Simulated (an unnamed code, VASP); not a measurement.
# Rh (Rh wire along [100], 4 atoms a period) in two plane-wave programs, part 2 of 2

Wanted: the spread between two codes on one cell, functional and k mesh. Of the first pair: The structure shown is the start of the unnamed-code relaxation below; VASP solves that cell, so the two are compared at the walk's first step.

VASP 6.6.1 and the unnamed code.

So far: Set-up; the unnamed code: relaxation, PBE; VASP: single point, PBE, start cell, pair 1.

## 3. VASP: single point, PBE, start cell, pair 1 (continued)

Level of this step: PBE; plane waves and PAW (Rh_pv) (VASP).

Numbers of over 12 decimals in the logs are rounded to 6 here.

From OUTCAR (step 3):

```text
ion  position               nearest neighbor table
   1  0.390  0.390  0.000-   2 2.71   3 2.71   4 2.71   3 2.71   4 2.71
   2  0.610  0.610  0.000-   1 2.71   3 2.71   4 2.71   3 2.71   4 2.71
   3  0.390  0.610  0.500-   4 2.71   2 2.71   1 2.71   1 2.71   2 2.71
   4  0.610  0.390  0.500-   3 2.71   2 2.71   1 2.71   1 2.71   2 2.71

  LATTYP: Found a simple tetragonal cell.
 ALAT       =     8.7150000000
 C/A-ratio  =     0.4394721744

 Subroutine GETGRP returns: Found 16 space group operations
 (whereof  8 operations were pure point group operations)

The static configuration has the point symmetry D_2h.
 The point group associated with its full space group is D_4h.

 Found     11 irreducible k-points:

   k-points           NKPTS =     11   k-points in BZ     NKDIM =     11   number of bands    NBANDS=     37

   dimension x,y,z NGX =    60 NGY =   60 NGZ =   28
   dimension x,y,z NGXF=   120 NGYF=  120 NGZF=   56

   ENCUT  =  400.0 eV  29.40 Ry    5.42 a.u.  14.21 14.21  6.25*2*pi/ulx,y,z

   NELECT =      60.0000    total number of electrons

 k-points in reciprocal lattice and weights: Automatic mesh
   0.00000000  0.00000000  0.00000000       0.048
   0.00000000  0.00000000  0.04761905       0.095
   0.00000000  0.00000000  0.09523810       0.095
   0.00000000  0.00000000  0.14285714       0.095
   0.00000000  0.00000000  0.19047619       0.095
   0.00000000  0.00000000  0.23809524       0.095
   0.00000000  0.00000000  0.28571429       0.095
   0.00000000  0.00000000  0.33333333       0.095
   0.00000000  0.00000000  0.38095238       0.095
   0.00000000  0.00000000  0.42857143       0.095
   0.00000000  0.00000000  0.47619048       0.095

 average (electrostatic) potential at core
       1 -82.7174       2 -82.7174       3 -82.7174       4 -82.7174

 E-fermi :  -1.1412

 k-point     1 :       0.0000    0.0000    0.0000
  band No.  band energies     occupation
    ...
     27      -1.4233      1.99293
     28      -1.2263      1.69140
     29      -1.2263      1.69140
     30      -1.1443      1.03106
     31      -1.1443      1.03106
     32      -1.0779      0.44021
     33      -0.5504      0.00001
     34      -0.5504      0.00001
     35      -0.2091      0.00000
     36       1.3395      0.00000
    ...

 k-point     2 :       0.0000    0.0000    0.0476
  band No.  band energies     occupation
    ...
     27      -1.4204      1.99252
     28      -1.2469      1.78441
     29      -1.2469      1.78441
     30      -1.1278      0.86687
     31      -1.1278      0.86687
     32      -1.0778      0.43943
     33      -0.5282      0.00001
     34      -0.5282      0.00001
     35      -0.2692      0.00000
     36       1.3683      0.00000
    ...

 k-point     3 :       0.0000    0.0000    0.0952
  band No.  band energies     occupation
    ...
     27      -1.4121      1.99116
     28      -1.2700      1.85862
     29      -1.2700      1.85862
     30      -1.1102      0.69913
     31      -1.1102      0.69913
     32      -1.0780      0.44042
     33      -0.4598      0.00000
     34      -0.4598      0.00000
     35      -0.4246      0.00000
     36       1.4526      0.00000
    ...

  Total       -7.3566789     -7.3566789     -8.6472956      0.0000000      0.0000000      0.0000000
  in kB      -40.5190098    -40.5190098    -47.6274499      0.0000000      0.0000000      0.0000000
  external PRESSURE =     -42.8884898 kB  Pullay stress =       0.0000000 kB

  energy-cutoff  :      400.00
  volume of cell :      290.89
      direct lattice vectors                 reciprocal lattice vectors
     8.715000000  0.000000000  0.000000000     0.114744693  0.000000000  0.000000000
     0.000000000  8.715000000  0.000000000     0.000000000  0.114744693  0.000000000
     0.000000000  0.000000000  3.830000000     0.000000000  0.000000000  0.261096606

 POSITION                                       TOTAL-FORCE (eV/Angst)
 -----------------------------------------------------------------------------------
      3.40000      3.40000      0.00000         1.721908      1.721908      0.000000
      5.31500      5.31500      0.00000        -1.721908     -1.721908      0.000000
      3.40000      5.31500      1.91500         1.721908     -1.721908      0.000000
      5.31500      3.40000      1.91500        -1.721908      1.721908      0.000000
 -----------------------------------------------------------------------------------
    total drift:                                0.000000      0.000000      0.000000

  FREE ENERGIE OF THE ION-ELECTRON SYSTEM (eV)
  ---------------------------------------------------
  free  energy   TOTEN  =       -19.6152083943 eV

  energy  without entropy=      -19.4129736463  energy(sigma->0) =      -19.51409102

 total charge
# of ion       s       p       d       tot
------------------------------------------
    1        0.307   6.088   7.177  13.572
    2        0.307   6.088   7.177  13.572
    3        0.307   6.088   7.177  13.572
    4        0.307   6.088   7.177  13.572
--------------------------------------------------
tot          1.226  24.353  28.709  54.289

[... 3 further parts left out ...]
```

## 4. Comparison

Known differences besides the potentials themselves: the data sets hold 68 valence electrons in the unnamed code (on its PAW soft_1 files) and 60 in VASP; the cutoff is 420 eV in the unnamed code and 400 eV in VASP. Total energies have different zeros and are not compared.

Forces (eV/Å; atoms numbered as in POSCAR):

```tsv
atom	unnamed code x, y, z	VASP x, y, z
Rh1	1.719, 1.719, 0.000	1.722, 1.722, 0.000
Rh2	-1.719, -1.719, 0.000	-1.722, -1.722, 0.000
Rh3	1.719, -1.719, 0.000	1.722, -1.722, 0.000
Rh4	-1.719, 1.719, 0.000	-1.722, 1.722, 0.000
```

The forces differ by 2.6 meV/Å r.m.s., which is 0.2 % of the r.m.s. force of 1.406 eV/Å (both taken over all components).

## 5. The unnamed code: relaxation, PBE

This run makes the geometry at which the two programs are then compared. The cell compared in this pair holds 287.70 Å³, against 290.89 Å³ for the pair before.

The structure compared here is the end of the unnamed-code relaxation.

This is the run of step 2 again, met here at its other cell.

## 6. VASP: single point, PBE, cell relaxed in part, pair 2

The same cell, functional, mesh and smearing now go to VASP, with its own data sets.

Input file INCAR:

```
SYSTEM = Rh
PREC = Accurate
ENCUT = 500
EDIFF = 1E-06
NELM = 120
ISMEAR = -1
SIGMA = 0.05
LREAL = .FALSE.
ALGO = Normal
GGA = PE
NBANDS = 37
LASPH = .TRUE.
LORBIT = 11
LWAVE = .FALSE.
LCHARG = .FALSE.
ISIF = 2
GGA_COMPAT = .FALSE.
```

Input file POSCAR:

```
Rh
1.0
    8.7150000000      0.0000000000      0.0000000000
    0.0000000000      8.7150000000      0.0000000000
    0.0000000000      0.0000000000      3.7879174825
Rh
4
Direct
    0.4009457033      0.4009457033      0.0000000000
    0.5990542967      0.5990542967      0.0000000000
    0.4009457033      0.5990542967      0.5000000000
    0.5990542967      0.4009457033      0.5000000000
```

Input file KPOINTS:

```
Automatic mesh
0
Gamma
1 1 21
0 0 0
```

Potentials, in the order of the species: Rh_pv (PBE family, release 64).

On the command line:

```sh
$ mpirun -np 1 vasp_std
```

The log of the run:

```text
[... set-up lines as in an earlier step ...]
 entering main loop
       N       E                     dE             d eps       ncg     rms          rms(c)
DAV:   1     0.446691657227E+03    0.44669E+03   -0.35200E+04  1126   0.135E+03
DAV:   2    -0.461898716711E+01   -0.45131E+03   -0.43871E+03   943   0.365E+02
DAV:   3    -0.221035517808E+02   -0.17485E+02   -0.16184E+02   947   0.675E+01
DAV:   4    -0.225720506300E+02   -0.46850E+00   -0.46149E+00   936   0.983E+00
[...]
DAV:  15    -0.204636985190E+02   -0.95036E-05   -0.61707E-06   804   0.167E-02    0.487E-03
DAV:  16    -0.204637008701E+02   -0.23511E-05   -0.46745E-06   776   0.149E-02    0.219E-03
DAV:  17    -0.204637008646E+02    0.55315E-08   -0.34314E-07   517   0.457E-03
   1 F= -.20463701E+02 E0= -.20414012E+02  d E =-.993786E-01
```

OUTCAR, selected parts (step 6):

```text
  Total       -0.2125690     -0.2125690     -0.0361414      0.0000000      0.0000000      0.0000000
  in kB       -1.1837912     -1.1837912     -0.2012703      0.0000000      0.0000000      0.0000000
  external PRESSURE =      -0.8562843 kB  Pullay stress =       0.0000000 kB

 POSITION                                       TOTAL-FORCE (eV/Angst)
 -----------------------------------------------------------------------------------
      3.49424      3.49424      0.00000         0.003467      0.003467      0.000000
      5.22076      5.22076      0.00000        -0.003467     -0.003467     -0.000000
      3.49424      5.22076      1.89396         0.003467     -0.003467     -0.000000
      5.22076      3.49424      1.89396        -0.003467      0.003467      0.000000
 -----------------------------------------------------------------------------------
    total drift:                                0.000000      0.000000     -0.000000

  FREE ENERGIE OF THE ION-ELECTRON SYSTEM (eV)
  ---------------------------------------------------
  free  energy   TOTEN  =       -20.4637008646 eV

  energy  without entropy=      -20.3643222873  energy(sigma->0) =      -20.41401158

[... 1 part as in an earlier step ...]

[... 2 further parts left out ...]
[key lines of the parts left out:]
E-fermi :  -0.9742
```

## 7. Differences

What differs besides the data sets and the points named for the pairs above, as far as they apply: the data sets hold 68 valence electrons in the unnamed code (on its PAW soft_1 files) and 60 in VASP; the cutoff is 420 eV in the unnamed code and 500 eV in VASP; the unnamed code's pressure holds a Pulay correction, VASP's none. Total energies have different zeros and are not compared.

The two programs side by side:

```tsv
quantity	unnamed code	VASP	difference
pressure (GPa)	-0.09	-0.09	0.00
```

The largest component of a force difference here is 10 meV/Å.

## 8. Summary of results

```
r.m.s. force difference (single point, PBE, start cell, pair 1)           : 0.18 % of the r.m.s. force
difference in pressure (single point, PBE, cell relaxed in part, pair 2)  : -0.0040 GPa
r.m.s. force difference (single point, PBE, cell relaxed in part, pair 2) : 7.9 meV/Å
```

**Reading.** The r.m.s. force difference is 7.9 meV/Å (single point, PBE, cell relaxed in part, pair 2), within the 12 meV/Å picked in this series as the mark of a large difference. The data sets hold unlike numbers of valence electrons (68 in the unnamed code and 60 in VASP), so part of the differences may come from the potentials. How closely two codes agree says nothing of how well the functional describes the real material.

[Lines on the potential files, build, host, timing and source positions are cut from VASP's logs without a mark.]

[Logs are printed without paths, hosts, clocks, repeated set-up lines and the standing remarks that a program may print on its own settings, such as how far it seeks lower states.]

[Hosts, paths, dates, database ids (printed as entryN), source tags and the programs' standing remarks are cut or masked in the printed files.]

[VASP runs that did not converge can be left out without a line of their own.]
